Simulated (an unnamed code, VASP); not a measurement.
## GaP (honeycomb GaP bilayer, AB) in two plane-wave programs

One calculation is typed for both programs; each brings its own data sets. How far apart do they land? Of the first pair: The structure shown is the start of the unnamed-code relaxation below; VASP solves that cell, so the two are compared at the walk's first step.

Calculated with the unnamed code; plane waves, with VASP 6.6.1 beside it; PBE with D3(BJ).

### Step 1. Starting point

The cell holds 4 atoms: 2 P and 2 Ga. Cell: a = 3.900 Å, b = 3.900 Å, c = 38.800 Å, α = 90.0°, β = 90.0°, γ = 120.0°. Vacuum lies along c.

### Step 2. The unnamed code: relaxation, PBE with D3(BJ)

The unnamed code runs on its default PAW (the set named soft_2) files.

The two programs are compared at the cell with which this relaxation starts, whose forces are those of its first step.

input.yaml

```yaml
crystal:
  lattice:
    - [3.9, 0.0, 0.0]
    - [-1.95, 3.3774990748, 0.0]
    - [0.0, 0.0, 38.8000000004]
  atoms:
    - { symbol: P, position: [0.6666666667, 0.3333333333, 0.449742268] }
    - { symbol: Ga, position: [0.3333333333, 0.6666666667, 0.4600515464] }
    - { symbol: P, position: [0.0, 0.0, 0.5399484536] }
    - { symbol: Ga, position: [0.6666666667, 0.3333333333, 0.550257732] }
  periodic: [true, true, false]
kpoints:
  mp_grid: { grid: [12, 12, 1] }
hamiltonian:
  xc: pbe
  dispersion: d3bj
scf:
  occupations: { method: fermi_dirac, width: 0.05 }
  convergence: { dr2_threshold: 1.0e-09 }
relax:
  f_tol: 0.004
  max_steps: 90
  cell: {}
output:
  write_potential: true
  write_density: true
  volumetric_format: npy
```

Launch:

```sh
$ dft run input.yaml --threads 4 --pin off --max-ram 16384MiB --backend cpu --events-out ev --progress --plain --runs-dir out
```

Numbers of over 12 decimals in the logs are rounded to 6 here.

Output:

```text
Warning: relax.cell: scf.convergence.dr2_threshold = 1e-9 eV is looser than the 2.07028621612e-10 eV advised for a relaxation that steers and ends on the stress (1e-10 eV for each atom of the cell: 4, times the square of relax.cell.stress_2d_tol = 0.05 N/m over 13.9 Å (the atoms' height at the walk's start and 5 Å past either face), 3.597e-2 GPa, over a crystal's default 0.05). What an SCF threshold leaves in a stress goes as its square root, and in the free energy as the threshold itself, and one threshold admits the most on a small cell: [figures from the program's tests cut] Set scf.convergence.dr2_threshold to 2.07028621612e-10 eV or tighter. [rest of the remark cut]
Engine: dft, aarch64-unknown-linux-gnu
Pseudopotentials: kind: paw
Pseudopotential: P, paw, valence charge 5, recommended cutoff 420 eV (normal), P.paw
Pseudopotential: Ga, paw, valence charge 13, recommended cutoff 420 eV (normal), Ga.paw
Functional definition: PBE
  parameter kappa = 0.804
  parameter beta = 0.066725
  exchange = pbe_x(kappa = kappa, mu = beta*pi^2/3)
  correlation = pbe_c(beta = beta)
Crystal: 4 atoms, lattice volume = 511.083 Å³
Basis set: ecut = 420 eV, 10101 PW (Γ), exchange–correlation on 54×54×540 points (8 copies of the dense FFT grid, shifted against one another)
Bands: 22, of which v1, the nominal top of the filled ones, is band 18 counted from 1 (17 counted from 0)
Symmetry: 6 space group operations
Space group: P3m1 (ITA 156), of the structure as read, at distance tolerance 8.0e-5 Å
k-points: 19 of 144 (time reversal used)
Non-local potential: P, projectors of the file, l = 0: 2, l = 1: 2, l = 2: 2
Non-local potential: Ga, projectors of the file, l = 0: 2, l = 1: 2, l = 2: 3, l = 3: 1
PAW form: soft (Blöchl's): semilocal exchange-correlation on the pseudo side does not see the compensation charge
PAW one-centre angular grid: P, 110 points (default); XC on 64 Gauss nodes
PAW one-centre angular grid: Ga, 590 points (default); XC on 64 Gauss nodes
Initial density: superposition of atomic densities (neutral atoms: chi_scale 0, normalization atom), corrected by the library's trained network
Initial wavefunctions: pseudopotential atomic-orbital guess
Functional: x = pbe(κ = 0.804, μ = 0.219515), c = pbe(β = 0.066725)
SCF iter   1: F=—  HF=-9078.142722 eV  |F-HF|=—  |Δ(HF+E_count)|=         —  Δρ=1.53e-3  dr2=2.14e-2  ethr=1.77e-3  ⟨swp⟩=12.7  Hψ=3259  notcnv=0
preconditioner: auto → Resta (q_TF=auto, 1.753 Å⁻¹)  ε∞=1.5  [insulator: Δε(μ)=1.300 eV  Ē_g=13.289 eV  σ=0.050 eV  W_gap=1.00  n_scr=20 (ndim 8)  ℏωp=9.9 eV  f_vac=0.788  D(μ)=0.00/eV (n_scr^D=0)  ε∞_Penn≈1.5  vacuum switching on, ρ_ref=1.3e-2 e/Å³]
SCF iter   2: F=—  HF=-9078.138732 eV  |F-HF|=—  |Δ(HF+E_count)|=   3.99e-3  Δρ=6.67e-4  dr2=7.62e-3  ethr=5.94e-5  ⟨swp⟩=3.3  Hψ=1086  notcnv=0
SCF iter   3: F=—  HF=-9078.139183 eV  |F-HF|=—  |Δ(HF+E_count)|=   4.51e-4  Δρ=4.14e-4  dr2=6.54e-3  ethr=2.12e-5  ⟨swp⟩=3.8  Hψ=898  notcnv=0
SCF iter   4: F=—  HF=-9078.138682 eV  |F-HF|=—  |Δ(HF+E_count)|=   5.01e-4  Δρ=1.66e-4  dr2=3.73e-4  ethr=1.82e-5  ⟨swp⟩=2.3  Hψ=570  notcnv=0
SCF iter   5: F=—  HF=-9078.138739 eV  |F-HF|=—  |Δ(HF+E_count)|=   5.64e-5  Δρ=7.89e-5  dr2=4.25e-5  ethr=1.04e-6  ⟨swp⟩=3.3  Hψ=820  notcnv=0
SCF iter   6: F=—  HF=-9078.138796 eV  |F-HF|=—  |Δ(HF+E_count)|=   5.75e-5  Δρ=2.54e-5  dr2=2.99e-6  ethr=1.18e-7  ⟨swp⟩=2.4  Hψ=645  notcnv=0
SCF iter   7: F=—  HF=-9078.138803 eV  |F-HF|=—  |Δ(HF+E_count)|=   6.92e-6  Δρ=7.55e-6  dr2=3.11e-7  ethr=8.30e-9  ⟨swp⟩=2.7  Hψ=820  notcnv=0
SCF iter   8: F=—  HF=-9078.138804 eV  |F-HF|=—  |Δ(HF+E_count)|=   7.06e-7  Δρ=2.36e-6  dr2=2.87e-8  ethr=8.64e-10  ⟨swp⟩=2.9  Hψ=841  notcnv=0
SCF iter   9: F=—  HF=-9078.138804 eV  |F-HF|=—  |Δ(HF+E_count)|=   1.83e-7  Δρ=7.84e-7  dr2=2.62e-9  ethr=7.96e-11  ⟨swp⟩=3.1  Hψ=890  notcnv=0
SCF iter  10: F=-9078.138804 eV  HF=-9078.138804 eV  |F-HF|=3.94e-9  |Δ(HF+E_count)|=   2.10e-8  Δρ=2.18e-7  dr2=2.09e-10  ethr=2.78e-12  ⟨swp⟩=11.0  Hψ=3371  notcnv=0
SCF 1 converged in 10 iterations: F = -9078.138804 eV  dr2 = 2.09e-10
  greatest PAW one-centre occupation: 0.995 electrons in one spin orbital (limit 2), on the Ga atom at site 3 (counted from 0), in its partial waves of l = 2
[...]
SCF iter   1: F=—  HF=-9078.144882 eV  |F-HF|=—  |Δ(HF+E_count)|=         —  Δρ=2.41e-4  dr2=1.28e-4  ethr=3.45e-7  ⟨swp⟩=3.6  Hψ=3034  notcnv=0
preconditioner: auto → Resta (q_TF=auto, 1.757 Å⁻¹)  ε∞=1.6  [insulator: Δε(μ)=1.347 eV  Ē_g=13.323 eV  σ=0.050 eV  W_gap=1.00  n_scr=20 (ndim 8)  ℏωp=9.9 eV  f_vac=0.786  D(μ)=0.00/eV (n_scr^D=0)  ε∞_Penn≈1.6  vacuum switching on, ρ_ref=1.3e-2 e/Å³]
SCF iter   2: F=—  HF=-9078.144869 eV  |F-HF|=—  |Δ(HF+E_count)|=   1.28e-5  Δρ=1.11e-4  dr2=3.70e-5  ethr=3.45e-7  ⟨swp⟩=3.3  Hψ=833  notcnv=0
SCF iter   3: F=—  HF=-9078.144877 eV  |F-HF|=—  |Δ(HF+E_count)|=   7.61e-6  Δρ=5.21e-5  dr2=1.49e-5  ethr=1.03e-7  ⟨swp⟩=3.1  Hψ=658  notcnv=0
SCF iter   4: F=—  HF=-9078.144879 eV  |F-HF|=—  |Δ(HF+E_count)|=   2.21e-6  Δρ=9.75e-6  dr2=2.73e-6  ethr=4.15e-8  ⟨swp⟩=3.3  Hψ=818  notcnv=0
SCF iter   5: F=—  HF=-9078.144883 eV  |F-HF|=—  |Δ(HF+E_count)|=   4.47e-6  Δρ=5.57e-6  dr2=2.73e-7  ethr=7.58e-9  ⟨swp⟩=2.8  Hψ=634  notcnv=0
SCF iter   6: F=—  HF=-9078.144883 eV  |F-HF|=—  |Δ(HF+E_count)|=   7.56e-8  Δρ=2.14e-6  dr2=2.09e-8  ethr=7.57e-10  ⟨swp⟩=2.7  Hψ=808  notcnv=0
SCF iter   7: F=—  HF=-9078.144883 eV  |F-HF|=—  |Δ(HF+E_count)|=   3.85e-9  Δρ=6.76e-7  dr2=1.39e-9  ethr=5.81e-11  ⟨swp⟩=2.7  Hψ=866  notcnv=0
SCF iter   8: F=-9078.144883 eV  HF=-9078.144883 eV  |F-HF|=1.29e-10  |Δ(HF+E_count)|=   1.93e-9  Δρ=1.26e-7  dr2=6.31e-11  ethr=2.78e-12  ⟨swp⟩=10.6  Hψ=3273  notcnv=0
SCF 5 converged in 8 iterations: F = -9078.144883 eV  dr2 = 6.31e-11
relax step   5: F+E_penalty+E_count = -9078.14488346 eV  Δ(F+E_penalty+E_count) = -3.939e-5 eV  max|allowed force component| = 4.322e-3 eV/Å  Δτ_max = 0.0097 Å  P = +0.004 N/m  Ω = 505.227 Å³  energy of the carried Pulay correction = +2.266e-4 eV  fix = [c, alpha, beta]  reactions: c +0.000 N/m  (8 SCF iters, accepted)
[...]
relax step   6: F+E_penalty+E_count = -9078.14489197 eV  Δ(F+E_penalty+E_count) = -8.511e-6 eV  max|allowed force component| = 3.259e-4 eV/Å  Δτ_max = 0.0024 Å  P = +0.000 N/m  Ω = 505.249 Å³  energy of the carried Pulay correction = +2.257e-4 eV  fix = [c, alpha, beta]  reactions: c +0.000 N/m  (7 SCF iters, accepted)
[...]
relax step   7: F+E_penalty+E_count = -9078.14467215 eV  Δ(F+E_penalty+E_count) = +2.198e-4 eV  max|allowed force component| = 3.380e-4 eV/Å  Δτ_max = 0.0000 Å  P = -0.001 N/m  Ω = 505.249 Å³  fix = [c, alpha, beta]  reactions: c -0.000 N/m  stress off target by 8.29e-4 N/m on what of the cell is left free  SCF on the basis re-selected at this cell (its energy is not comparable with the rows above)  (5 SCF iters)
basis re-selected at this cell: Δ(F+E_penalty+E_count) = +2.198e-4 eV, ΔP = -0.001 N/m vs the last step (what re-selecting the basis moved, of the pressure what is left beyond the Pulay correction that the steps carried, after the strain that the cell walked since its last selection, with what the two solves' SCF thresholds leave and, on support functions, any second-order correction that the steps lacked; it is no m [...]
SCF converged after 5 iterations
Free energy (F): -9078.144672 eV
Harris-Foulkes:  -9078.144672 eV  (|F-HF|=1.46e-11)
Internal energy: -9078.144672 eV  (E = F + TS)
E sigma→0 (E₀):  -9078.144672 eV
Entropy (-TS):   -0.000000 eV (-0.000 meV/atom)
Fermi energy:    -4.600877 eV
--- Per-component energies (eV) ---
  E_band       = -552.328659
  E_kinetic    = 368.901016
  E_local      = -72934.751692  (includes V_loc(G=0)·N_el)
  E_nonlocal   = 916.123272
  E_hartree    = 36083.220673
  E_xc         = -259.492937
  E_vxc        = -234.974935  (∫ρ·V_xc dr)
  E_paw        = -5114.432513  (= ΣΔE_a)
  E_vpaw       = -834.067658  (= ΣTr[D̂ρ^β])
  E_aug_tail   = -0.000219  (compensation charges beyond the density's cutoff)
  E_ewald      = 31863.066523
  E_disp       = -0.778794  (pairwise vdW)
  E_smearing   = -0.000000  (= −TS)
  E_closure    = 0.000000  (closes the sum)
  Σ components = -9078.144672   (vs F -9078.144672, Δ=0.00e0)
--- Forces (eV/Å), atoms counted from 1 ---
  atom   1  P     -0.00000000     0.00000000    -0.00002778
  atom   2  Ga     0.00000000    -0.00000000    -0.00025775
  atom   3  P     -0.00000000     0.00000000    -0.00005300
  atom   4  Ga     0.00000000    -0.00000000     0.00033776
  max |Σ_I F_I| component: 7.66e-7 eV/Å
--- 2D stress c σ (N/m, compression-positive) ---
       -0.000829      -0.000000       0.000000
       -0.000000      -0.000829      -0.000000
        0.000000      -0.000000      -0.000000
  P = ½ c Tr σ = -0.0008 N/m
--- Band table (eV; the first three rows and the last of 19) ---
  k-point 0: bands = [... 14 lower, -6.1209, -6.1209, -5.5299, -5.5299, -3.8252, -3.3305, -1.7367, -0.8930]
  k-point 1: bands = [... 14 lower, -6.5538, -6.2674, -6.1643, -5.6647, -3.2720, -2.7570, -1.6606, -0.9896]
  k-point 2: bands = [... 14 lower, -7.4712, -6.6143, -6.3206, -5.9905, -2.7811, -2.2592, -1.5780, -0.7187]
  k-point 18: bands = [... 14 lower, -9.3196, -8.7402, -5.7142, -5.3326, -3.3054, -3.2265, 0.5220, 0.5699]
  the weakly bound empty levels are not read free of the cell's end (no_gap_told)
--- Relaxed structure (6 steps of the walk, 5 accepted, 1 SCFs on fresh bases) ---
  F+E_penalty+E_count = -9078.14467215 eV   max|allowed force component| = 3.380e-4 eV/Å   (the final SCF, on the basis selected at the relaxed cell)
  cell:  # Å, volume = 505.2490 Å³
    - [3.877676, 0, 0]
    - [-1.938838, 3.358166, 0]
    - [0, 0, 38.8000000004]
  atoms:
    - { symbol: P, position: [0.666667, 0.333333, 0.448728] }
    - { symbol: Ga, position: [0.333333, 0.666667, 0.459835] }
    - { symbol: P, position: [-2.296095436895024e-17, -1.816633311904039e-17, 0.540742] }
    - { symbol: Ga, position: [0.666667, 0.333333, 0.550694] }
```

The job ended after 40 s (4 threads of Arm Neoverse V1, shared host; peak memory 0.79 GiB).

### Step 3. VASP: single point, PBE with D3(BJ), start cell, pair 1

The same cell, functional, mesh and smearing now go to VASP, with its own data sets.

Lines of VASP's logs that name or quote its potential files are left out.

INCAR

```
SYSTEM = GaP
PREC = Accurate
ENCUT = 400
EDIFF = 1E-06
NELM = 120
ISMEAR = -1
SIGMA = 0.05
LREAL = .FALSE.
ALGO = Normal
GGA = PE
IVDW = 12
NBANDS = 24
LORBIT = 11
LWAVE = .FALSE.
LCHARG = .FALSE.
ISIF = 2
LDIPOL = .TRUE.
IDIPOL = 3
DIPOL = 0.5 0.5 0.5
LVHAR = .TRUE.
LASPH = .TRUE.
GGA_COMPAT = .FALSE.
EFERMI = MIDGAP
NELMDL = -8
```

POSCAR

```
GaP
1.0
    3.9000000000      0.0000000000      0.0000000000
   -1.9500000000      3.3774990000      0.0000000000
    0.0000000000      0.0000000000     38.8000000000
P Ga
2 2
Direct
    0.6666666667      0.3333333333      0.4497422680
    0.0000000000      0.0000000000      0.5399484536
    0.3333333333      0.6666666667      0.4600515464
    0.6666666667      0.3333333333      0.5502577320
```

KPOINTS

```
Automatic mesh
0
Gamma
12 12 1
0 0 0
```

Potentials, in the order of the species: P and Ga_d (PBE family, release 64).

Launch:

```sh
$ mpirun -np 1 vasp_std
```

Output:

```text
[banner, memory and clock lines left out]
running    1 mpi-ranks, on    1 nodes
 distrk:  each k-point on    1 cores,    1 groups
 distr:  one band on    1 cores,    1 groups

 POSCAR found type information on POSCAR P Ga
 POSCAR found :  2 types and       4 ions
 LDA part: xc-table for (Slater+PW92), standard interpolation
 POSCAR, INCAR and KPOINTS ok, starting setup
 FFT: planning ... GRIDC
 FFT: planning ... GRID_SOFT
 FFT: planning ... GRID
 WAVECAR not read
 entering main loop
       N       E                     dE             d eps       ncg     rms          rms(c)
DAV:   1     0.181786075560E+03    0.18179E+03   -0.13378E+04  1136   0.969E+02
DAV:   2     0.178006447745E+01   -0.18001E+03   -0.17642E+03  1160   0.221E+02
DAV:   3    -0.166438962658E+02   -0.18424E+02   -0.18341E+02  1152   0.776E+01
DAV:   4    -0.174068665856E+02   -0.76297E+00   -0.76199E+00  1296   0.177E+01
DAV:   5    -0.174213590030E+02   -0.14492E-01   -0.14489E-01  1336   0.244E+00
DAV:   6    -0.174219195496E+02   -0.56055E-03   -0.56053E-03  1456   0.444E-01
DAV:   7    -0.174219270993E+02   -0.75497E-05   -0.75496E-05  1336   0.513E-02
DAV:   8    -0.174219274026E+02   -0.30339E-06   -0.30279E-06  1048   0.108E-02    0.607E+00
DAV:   9    -0.165667521741E+02    0.85518E+00   -0.20636E+00  1336   0.209E+01    0.377E+00
DAV:  10    -0.165183535028E+02    0.48399E-01   -0.88981E-01  1200   0.609E+00    0.150E+00
DAV:  11    -0.165068567138E+02    0.11497E-01   -0.19260E-01  1208   0.532E+00    0.521E-01
DAV:  12    -0.165045611108E+02    0.22956E-02   -0.22212E-02  1200   0.163E+00    0.166E-01
DAV:  13    -0.165046863290E+02   -0.12522E-03   -0.29694E-03  1336   0.511E-01    0.875E-02
DAV:  14    -0.165042524389E+02    0.43389E-03   -0.65736E-04  1264   0.138E-01    0.431E-02
[...]
DAV:  20    -0.165044941435E+02   -0.76675E-04   -0.33236E-06   936   0.794E-03    0.185E-03
DAV:  21    -0.165045531628E+02   -0.59019E-04   -0.10867E-06   896   0.386E-03    0.924E-04
DAV:  22    -0.165045797109E+02   -0.26548E-04   -0.13145E-06   856   0.276E-03    0.874E-04
DAV:  23    -0.165045983676E+02   -0.18657E-04   -0.65445E-07   808   0.224E-03    0.311E-04
DAV:  24    -0.165046030275E+02   -0.46600E-05   -0.10744E-07   816   0.128E-03    0.320E-04
DAV:  25    -0.165046045971E+02   -0.15696E-05   -0.14705E-08   792   0.811E-04    0.117E-04
DAV:  26    -0.165046078004E+02   -0.32033E-05   -0.11439E-07   672   0.824E-04    0.737E-05
DAV:  27    -0.165046080890E+02   -0.28863E-06   -0.41090E-09   864   0.399E-04
   1 F= -.17280899E+02 E0= -.17280899E+02  d E =-.296135E-06
```

(Continued in part 2 of 2.)

[Lines on the potential files, build, host, timing and source positions are cut from VASP's logs without a mark.]

[Logs are printed without paths, hosts, clocks, repeated set-up lines and the standing remarks that a program may print on its own settings, such as how far it seeks lower states.]

[Hosts, paths, dates, database ids (printed as entryN), source tags and the programs' standing remarks are cut or masked in the printed files.]

[VASP runs that did not converge can be left out without a line of their own.]
